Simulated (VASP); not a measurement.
# InB2As3 (Imm2) in VASP: further runs

InB2As3 is run at these levels: PBE, r2SCAN; tasks: single point.

All numbers are computed with VASP 6.6.1; they aren't measurements. Logs are shortened: lines on timing, memory, paths and dates and some standing lists are left out, and cuts for length are marked.

**1. The cell of the first run**

Symmetry: Imm2, No. 44, orthorhombic system. The conventional cell has a = 3.617 Å, b = 11.004 Å, c = 5.331 Å, α = 90.00°, β = 90.00°, γ = 90.00°. B (site symmetry m) has 4 As at 2.10 to 2.16 Å within 2.8 Å. Within 2.8 Å of As (site symmetry m) lie 3 B at 2.10 to 2.16 Å and 1 In at 2.60 Å. Within 2.8 Å of As (site symmetry mm2) lie 2 B at 2.10 Å and 2 In at 2.55 Å. In (site symmetry mm2) has 4 As at 2.55 to 2.60 Å within 3.4 Å.

**2. Single point, PBE**

Input file INCAR:

```
ALGO = Normal ; EDIFF = 1E-6
ENCUT = 520 ; GGA = PE
ISIF = 2 ; ISMEAR = -1
LASPH = T ; LCHARG = T
LELF = T ; LREAL = F
LVHAR = T ; LWAVE = F
NBANDS = 26 ; NELM = 100
PREC = Accurate ; SIGMA = 0.02
```

Input file KPOINTS:

```
k-points
0
Gamma
  8 8 8
```

Input file POSCAR:

```
InB2As3
1.0
   -1.8083375880      5.5019372834      2.6656198009
    1.8083375880     -5.5019372834      2.6656198009
    1.8083375880      5.5019372834     -2.6656198009
B As In
2 3 1
Direct
    0.6764810349      1.0032059198      0.6732751151
    0.3299308048      0.0032059198      0.3267248849
    0.4785022690      0.2852973799      0.1932048891
    0.0920924908      0.2852973799      0.8067951109
    0.6676156193      0.1676156193      0.5000000000
    0.0053777812      0.0053777812      0.0000000000
```

Potentials or basis: VASP PAW PBE potentials, release 64 (B, As, In_d).

Started as:

```bash
cat potpaw_PBE.64/B/POTCAR potpaw_PBE.64/As/POTCAR potpaw_PBE.64/In_d/POTCAR > POTCAR
mpirun -np 1 vasp_std > vasp.out
```

OUTCAR:

```text
EDIFF = 1E-6
   ENCUT = 520
   GGA = PE
   ISIF = 2
   ISMEAR = -1
   LASPH = T
   LREAL = F
   NELM = 100
   PREC = Accurate

 ion  position               nearest neighbor table
   1  0.676  0.003  0.673-   5 2.10   4 2.10   3 2.16   3 2.16
   2  0.330  0.003  0.327-   5 2.10   3 2.10   4 2.16   4 2.16
   3  0.479  0.285  0.193-   2 2.10   1 2.16   1 2.16   6 2.60
   4  0.092  0.285  0.807-   1 2.10   2 2.16   2 2.16   6 2.60
   5  0.668  0.168  0.500-   2 2.10   1 2.10   6 2.55   6 2.55
   6  0.005  0.005  0.000-   5 2.55   5 2.55   3 2.60   4 2.60

  LATTYP: Found a body centered orthorhombic cell.
 ALAT       =     3.6166751760
 B/A-ratio  =     1.4740719977
 C/A-ratio  =     3.0425388047

  Lattice vectors:

 A1 = (  -1.8083375880,   5.5019372834,  -2.6656198009)
 A2 = (   1.8083375880,   5.5019372834,   2.6656198009)
 A3 = (   1.8083375880,  -5.5019372834,  -2.6656198009)

Analysis of symmetry for initial positions (statically):
=====================================================================
 Subroutine PRICEL returns:
 Original cell was already a primitive cell.

 Routine SETGRP: Setting up the symmetry group for a
 body centered orthorhombic supercell.

 Subroutine GETGRP returns: Found  4 space group operations
 (whereof  4 operations were pure point group operations)
 out of a pool of  8 trial point group operations.

The static configuration has the point symmetry C_2v.

Analysis of symmetry for dynamics (positions and initial velocities):
=====================================================================
 Subroutine PRICEL returns:
 Original cell was already a primitive cell.

 Routine SETGRP: Setting up the symmetry group for a
 body centered orthorhombic supercell.

 Subroutine GETGRP returns: Found  4 space group operations
 (whereof  4 operations were pure point group operations)
 out of a pool of  8 trial point group operations.

The dynamic configuration has the point symmetry C_2v.

 Subroutine INISYM returns: Found  4 space group operations
 (whereof  4 operations are pure point group operations),
 and found     1 'primitive' translations

----------------------------------------------------------------------------------------

[... 98 lines left out ...]
   ENCUT  =  520.0 eV  38.22 Ry    6.18 a.u.  11.85 11.85 11.85*2*pi/ulx,y,z
   NELM   =    100;   NELMIN=  2; NELMDL= -5     # of ELM steps
   EDIFF  = 0.1E-05   stopping-criterion for ELM
   LREAL  =      F    real-space projection
   EDIFFG = 0.1E-04   stopping-criterion for IOM
   NSW    =      0    number of steps for IOM
   IBRION =     -1    ionic relax: 0-MD 1-quasi-New 2-CG
   NFREE  =      0    steps in history (QN), initial steepest desc. (CG)
   ISIF   =      2    stress and relaxation
   ISYM   =      2    0-nonsym 1-usesym 2-fastsym
   POTIM  = 0.5000    time-step for ionic-motion
   TEBEG  =    0.0;   TEEND  =   0.0 temperature during run
   PSTRESS=    0.0 pullay stress
   NELECT =      34.0000    total number of electrons
   NUPDOWN=      -1.0000    fix difference up-down
   EMIN   =  10.00;   EMAX   =-10.00  energy-range for DOS
   EFERMI =   0.00;   METHOD = LEGACY
   ISMEAR =    -1;   SIGMA  =   0.02  broadening in eV -4-tet -1-fermi 0-gaus
   EFERMI_NEDOS =   21; number of points for ismear=-14 and -15
   IALGO  =     38    algorithm
   IMIX   =      4    mixing-type and parameters
     AMIX     =   0.40;   BMIX     =  1.00
     AMIX_MAG =   1.60;   BMIX_MAG =  1.00
  volume/ion in A,a.u.               =      17.68       119.32
  Fermi-wavevector in a.u.,A,eV,Ry     =   1.120340  2.117136 17.077526  1.255163
  Thomas-Fermi vector in A             =   2.256986
   LORBIT       =      0    0 simple, 1 ext, 2 COOP (PROOUT), +10 PAW based schemes
   GGA     = PE    functional components
   LHFCALC =     F    Hartree Fock is set to
   AEXX    =    0.0000 exact exchange contribution
   IVDW    =     0    specifies the selected vdW correction
   LEPSILON=     F    determine dielectric tensor
   LRPA    =     F    only Hartree local field effects (RPA)
 non-spin polarized calculation
  energy-cutoff  :      520.00
  volume of cell :      106.08
 maximum number of plane-waves:      2882
   NGX = 23   NGY = 23   NGZ = 23

 number of electron      33.9999998 magnetization

 Free energy of the ion-electron system (eV)
  ---------------------------------------------------
  ext. energy  EPLUGINS =         0.00000000
  ---------------------------------------------------
  free energy    TOTEN  =       -29.23922434 eV

  energy without entropy =      -29.23913019  energy(sigma->0) =      -29.23917727

 E-fermi :   6.6475     XC(G=0): -10.1298

 val. band max:        6.5913626686   @ k =   0.0000   0.0000   0.0000
 cond. band min:       6.6915789509   @ k =   0.5000   0.5000   0.5000
 fundamental gap:      0.1002162824
 Fermi energy:         6.6474711846

 k-point     1 :       0.0000    0.0000    0.0000
  band No.  band energies     occupation
      1      -8.9808      2.00000
      2      -8.8641      2.00000
      3      -8.7742      2.00000
      4      -8.7583      2.00000
      5      -8.7026      2.00000
      6      -8.3184      2.00000
[... 685 lines left out ...]
     25      11.4666      0.00000
     26      12.0359      0.00000

 [... further k-points ...]

------------------------ aborting loop because EDIFF is reached ----------------------------------------

  FORCE on cell =-STRESS in cart. coord.  units (eV):
  Direction    XX          YY          ZZ          XY          YZ          ZX
  --------------------------------------------------------------------------------------
  -------------------------------------------------------------------------------------
  Total        1.3322274      1.5093000      1.5891070      0.0000000      0.0000000      0.0000000
  in kB       20.1203535     22.7946434     23.9999520      0.0000000      0.0000000      0.0000000
  external PRESSURE =      22.3049830 kB  Pullay stress =       0.0000000 kB

 VOLUME and BASIS-vectors are now :
 -----------------------------------------------------------------------------
  energy-cutoff  :      520.00
  volume of cell :      106.08
      direct lattice vectors                 reciprocal lattice vectors
    -1.808337588  5.501937283  2.665619801     0.000000000  0.090877081  0.187573637
     1.808337588 -5.501937283  2.665619801     0.276497045  0.000000000  0.187573637
     1.808337588  5.501937283 -2.665619801     0.276497045  0.090877081  0.000000000

 POSITION                                       TOTAL-FORCE (eV/Angst)
 -----------------------------------------------------------------------------------
      0.00000      7.40863      0.01709        -0.000000      0.007011     -0.049024
     -0.00000      3.59524      0.01709         0.000000     -0.007011     -0.049024
      0.00000      2.12600      1.52099         0.000000      0.084476      0.100255
      1.80834      3.37593     -1.14463        -0.000000     -0.084476      0.100255
      0.00000      5.50194      0.89360        -0.000000     -0.000000     -0.173273
      0.00000      0.00000      0.02867         0.000000      0.000000      0.070811
 -----------------------------------------------------------------------------------
    total drift:                               -0.000001     -0.000001     -0.000425

  FREE ENERGIE OF THE ION-ELECTRON SYSTEM (eV)
  ---------------------------------------------------
  free  energy   TOTEN  =       -29.2392243446 eV

  energy  without entropy=      -29.2391301889  energy(sigma->0) =      -29.23917727
```

OSZICAR:

```text
N       E                     dE             d eps       ncg     rms          rms(c)
DAV:   1     0.234276880339E+03    0.23428E+03   -0.14327E+04  4940   0.130E+03
DAV:   2    -0.479264900233E+01   -0.23907E+03   -0.22303E+03  5340   0.314E+02
DAV:   3    -0.294224312772E+02   -0.24630E+02   -0.23895E+02  6396   0.101E+02
DAV:   4    -0.303626633310E+02   -0.94023E+00   -0.93271E+00  6150   0.192E+01
DAV:   5    -0.303959562511E+02   -0.33293E-01   -0.33265E-01  7604   0.377E+00    0.777E+00
DAV:   6    -0.293287043699E+02    0.10673E+01   -0.16492E+00  7298   0.162E+01    0.438E+00
DAV:   7    -0.292475319336E+02    0.81172E-01   -0.60297E-01  6480   0.438E+00    0.155E+00
DAV:   8    -0.292378683049E+02    0.96636E-02   -0.44415E-02  6086   0.162E+00    0.602E-01
DAV:   9    -0.292390658959E+02   -0.11976E-02   -0.68040E-03  6350   0.578E-01    0.195E-01
DAV:  10    -0.292391588162E+02   -0.92920E-04   -0.67930E-04  6902   0.163E-01    0.159E-01
DAV:  11    -0.292392088297E+02   -0.50013E-04   -0.90828E-05  7276   0.568E-02    0.795E-02
DAV:  12    -0.292392213835E+02   -0.12554E-04   -0.60684E-05  5994   0.392E-02    0.297E-02
DAV:  13    -0.292392240851E+02   -0.27016E-05   -0.89828E-06  5664   0.196E-02    0.779E-03
DAV:  14    -0.292392243446E+02   -0.25945E-06   -0.51390E-07  3626   0.666E-03
   1 F= -.29239224E+02 E0= -.29239177E+02  d E =-.941556E-04
```

stdout:

```text
POSCAR found type information on POSCAR B AsIn
 POSCAR found :  3 types and       6 ions
 scaLAPACK will be used
 LDA part: xc-table for (Slater+PW92), standard interpolation
 POSCAR, INCAR and KPOINTS ok, starting setup
 FFT: planning ... GRIDC
 FFT: planning ... GRID_SOFT
 FFT: planning ... GRID
 WAVECAR not read
 entering main loop
```

It took 3.7 min on 1 thread of Intel Xeon 6975P-C (Granite Rapids), shared host; peak memory 0.49 GiB.

What came out:

```yaml
Free_energy: -29.2392 eV
Pressure: 2.2 GPa
Largest_force: 0.173 eV/Å
Band_gap_on_the_k_mesh: 0.10 eV, indirect (least direct gap 0.20 eV)
```

Forces on the atoms (eV/Å):
```
B    0.000  0.007 -0.049
B    0.000 -0.007 -0.049
As   0.000  0.084  0.100
As   0.000 -0.084  0.100
As   0.000  0.000 -0.173
In   0.000  0.000  0.071
```

Levels at points of the mesh, in eV from the valence-band top:
```
           k point  band 15  band 16  band 17  band 18  band 19  band 20
(0.00, 0.00, 0.00)    -1.04    -1.02     0.00     0.61     0.96     1.75
(0.50, 0.00, 0.00)    -3.10    -1.90    -0.49     0.41     1.29     2.01
(0.00, 0.50, 0.00)    -3.83    -2.39    -1.99     0.64     2.26     2.84
(0.50, 0.50, 0.00)    -3.89    -3.10    -2.98     0.16     0.47     2.70
(0.50, 0.50, 0.50)    -2.30    -2.18    -0.10     0.10     0.59     1.65
```

Caveat: spin-orbit coupling is left out, which moves the levels of the heavy elements. A k mesh can miss the band edges.

**3. Single point, PBE**

This run uses another cell than the first one, of 18.01 Å³/atom, 1.019 times its volume.

Input file INCAR:

```
SYSTEM = InB2As3
ALGO = Normal
EDIFF = 1E-7
ENCUT = 520
GGA = PE
ISIF = 2
ISMEAR = -1
LASPH = .True.
LCHARG = .False.
LREAL = .False.
LWAVE = .False.
NBANDS = 26
NELM = 60
PREC = Accurate
SIGMA = 0.02
```

Input file KPOINTS:

```
k-points
0
Gamma
  8 8 8
  0 0 0
```

Input file POSCAR:

```
InB2As3
1.0
   -1.8190799606      5.5340794744      2.6841154846
    1.8190799606     -5.5340794744      2.6841154846
    1.8190799606      5.5340794744     -2.6841154846
B As In
2 3 1
Direct
    0.6764834117      1.0030248197      0.6734585920
    0.3295662277      0.0030248197      0.3265414080
    0.4804312306      0.2864488219      0.1939824087
    0.0924664131      0.2864488219      0.8060175913
    0.6654971480      0.1654971480      0.5000000000
    0.0055555688      0.0055555688      0.0000000000
```

Potentials or basis: VASP PAW PBE potentials, release 64 (B, As, In_d).

Started as:

```bash
cat potpaw_PBE.64/B/POTCAR potpaw_PBE.64/As/POTCAR potpaw_PBE.64/In_d/POTCAR > POTCAR
mpirun -np 1 vasp_std > vasp.out
```

Run time: 3.8 min. Hardware: 1 thread of Intel Xeon 6975P-C (Granite Rapids), shared host; peak memory 0.49 GiB.

The run converged. Its results:

```
Free energy            : -29.2574 eV
Pressure               : 0.3 GPa
Largest force          : 0.017 eV/Å
Band gap on the k mesh : 0.09 eV, indirect (least direct gap 0.18 eV)
```

Forces on the atoms (eV/Å):
```
B    0.000  0.005 -0.007
B    0.000 -0.005 -0.007
As   0.000 -0.007 -0.002
As   0.000  0.007 -0.002
As   0.000  0.000  0.017
In   0.000  0.000  0.000
```

Stress tensor (GPa, compression positive):
```
0.23 0.00 0.00
0.00 0.34 0.00
0.00 0.00 0.31
```

Levels at points of the mesh, in eV from the valence-band top:
```
           k point  band 14  band 15  band 16  band 17  band 18  band 19  band 20  band 21
(0.00, 0.00, 0.00)    -2.83    -1.04    -1.01     0.00     0.58     0.83     1.72     2.66
(0.50, 0.00, 0.00)    -3.32    -3.05    -1.85    -0.45     0.33     1.28     1.93     2.52
(0.00, 0.50, 0.00)    -4.20    -3.75    -2.36    -1.94     0.56     2.21     2.78     3.02
(0.50, 0.50, 0.00)    -4.41    -3.79    -3.02    -2.91     0.17     0.44     2.67     2.92
(0.50, 0.50, 0.50)    -4.02    -2.21    -2.17    -0.09     0.09     0.58     1.56     2.41
```

Caveat: spin-orbit coupling is left out, which moves the levels of the heavy elements. A k mesh can miss the band edges.

[end of part 1 of 2]
